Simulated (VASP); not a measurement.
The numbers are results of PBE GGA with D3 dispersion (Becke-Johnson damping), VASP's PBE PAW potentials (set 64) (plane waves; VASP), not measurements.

Input for VASP

File KPOINTS:
```
Automatic mesh
0
Gamma
11 11 6
0 0 0
```

File POSCAR:
```
TiSe2
1
    1.7434735602    -3.0197848552    -0.0000000000
    1.7434735602     3.0197848552     0.0000000000
    0.0000000000     0.0000000000     5.8655489194
Ti Se
1 2
Direct
  0.0000000000   0.0000000000   0.0000000000
  0.3333330000   0.6666670000   0.2643232488
  0.6666670000   0.3333330000   0.7356767512
```

INCAR:
```
GGA  =  PE   # PBE
ISMEAR  =  -5   # tetrahedra, Bloechl
LWAVE  =  F
NELM  =  100   # most electronic steps
LASPH  =  T
SYSTEM  =  TiSe2
EDIFF  =  1E-7
LORBIT  =  11   # lm-projected
ISIF  =  2
LMAXMIX  =  4   # l cut-off of mixed one-centre charges
LCHARG  =  T
LREAL  =  F
ENCUT  =  520   # plane-wave cut-off (eV)
NEDOS  =  601
LEFG  =  T
PREC  =  Accurate
IVDW  =  12   # D3, Becke-Johnson
ALGO  =  Normal   # blocked Davidson
```

POTCAR, in this order: Ti_sv Se (PBE.64 set). Program: vasp_std.

Task: Estimate the energy per atom (σ→0), dispersion energy, band gap (on the k-mesh).

Result: 
```yaml
energy per atom (σ→0): -6.492 eV/atom
dispersion_energy: -1.347 eV
band gap (on the k-mesh): none (metal, semimetal or under 0.01 eV)
```

**OSZICAR**
```
...
DAV:  14    -0.181283526797E+02    0.90781E-04   -0.77204E-05  4216   0.585E-02    0.459E-03
DAV:  15    -0.181283471797E+02    0.54999E-05   -0.19371E-06  2784   0.100E-02    0.207E-03
DAV:  16    -0.181283441218E+02    0.30579E-05   -0.35103E-07  2808   0.331E-03    0.949E-04
DAV:  17    -0.181283449085E+02   -0.78667E-06   -0.46875E-08  1560   0.141E-03    0.679E-04
DAV:  18    -0.181283452238E+02   -0.31536E-06   -0.80671E-09  1608   0.649E-04    0.262E-04
DAV:  19    -0.181283455520E+02   -0.32812E-06   -0.40812E-09  1464   0.463E-04    0.104E-04
DAV:  20    -0.181283456000E+02   -0.47999E-07   -0.76652E-10  1488   0.218E-04
   1 F= -.19475449E+02 E0= -.19475449E+02  d E =0.000000E+00
```

The compound is TiSe2 in the 1T layered structure. It was relaxed first, which changed the volume by -5 %.
